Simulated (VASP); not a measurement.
OSZICAR of a VASP run on P:

**OSZICAR**
```
       N       E                     dE             d eps       ncg     rms           ort
SDA:   1    -0.177740058084E+01   -0.17774E+01    0.00000E+00     8   0.310E-02   0.000E+00
CGA:   2    -0.177852428663E+01   -0.11237E-02   -0.11288E-02     8   0.457E-03  -0.330E-04
CGA:   3    -0.177868176287E+01   -0.15748E-03   -0.15715E-03     8   0.822E-04   0.205E-05
CGA:   4    -0.177870558186E+01   -0.23819E-04   -0.23811E-04     8   0.143E-04   0.180E-06
CGA:   5    -0.177871029614E+01   -0.47143E-05   -0.47715E-05     8   0.276E-05  -0.589E-06
CGA:   6    -0.177871120284E+01   -0.90670E-06   -0.92896E-06     8   0.675E-06  -0.208E-06
   1 F= -.17787112E+01 E0= -.17787112E+01  d E =-.174680E-18  mag=     3.0000
```

Problem. Which electronic solver shows in the log?

Solution. It is steepest descent (the opening step of the all-band solvers) and then all-band conjugate gradients (ALGO = All or Conjugate). The INCAR had ALGO = All.

Problem. How was spin treated?

Solution. Collinear spin (ISPIN = 2): the summary line carries one mag value, 3.00 μB in the cell.

Problem. Can the final energy be trusted as converged?

Solution. The calculation finished and met its thresholds. It stopped with EDIFF = 1E-6, NELM = 200 (PW91 GGA, plane waves, VASP's PBE PAW potentials (set 64)). The atom is in its quartet ground state, with three unpaired 3p electrons.

The cell is a free atom in a box. The total moment is imposed (NUPDOWN = 3), at the value that Hund's rule gives for the half-filled 3p shell.
